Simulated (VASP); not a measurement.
# Excited state by fixed occupations in VASP: time against cutoff (eV)

VASP 6.6.1. In each row only this setting changes. Both runs of a row used the same kind of processor and as many cores (4) on a shared host; rows can differ in both.

| Material | Functional | Atoms | Cutoff (eV), loosest | Time (s) | Cutoff (eV), tightest | Time (s) | Ratio |
|---|---|---|---|---|---|---|---|
| Li₂ (molecule in box) | LDA | 2 | 300 | 7.9 | 650 | 22 | 2.8 |
| CH₂BrF (molecule in box) | LDA | 5 | 300 | 24 | 650 | 89 | 3.7 |
| SiH₂Cl₂ (molecule in box) | PBE | 5 | 300 | 35 | 650 | 95 | 2.7 |
| WO₃ (molecule in box) | PBE | 4 | 300 | 33 | 650 | 122 | 3.6 |
| SiO (molecule in box) | BLYP | 2 | 300 | 50 | 650 | 145 | 2.9 |
| CHBrClF (molecule in box) | PBE | 5 | 300 | 42 | 650 | 153 | 3.6 |
| C₂H₂S (molecule in box) | r2SCAN | 5 | 300 | 68 | 650 | 240 | 3.5 |
| CBr₂ClF (molecule in box) | PBE | 5 | 300 | 68 | 650 | 246 | 3.6 |
| CBr₂F₂ (molecule in box) | BLYP | 5 | 300 | 238 | 650 | 568 | 2.4 |

The tightest run takes 2.4 to 3.7 times as long as the loosest, 3.5 times in the median. These times include fixed costs, such as the start and steps that the setting doesn't touch.

Hardware for the timed run behind this: 4 MPI ranks of Intel Xeon 6975P-C (Granite Rapids). The machine was shared with other jobs.
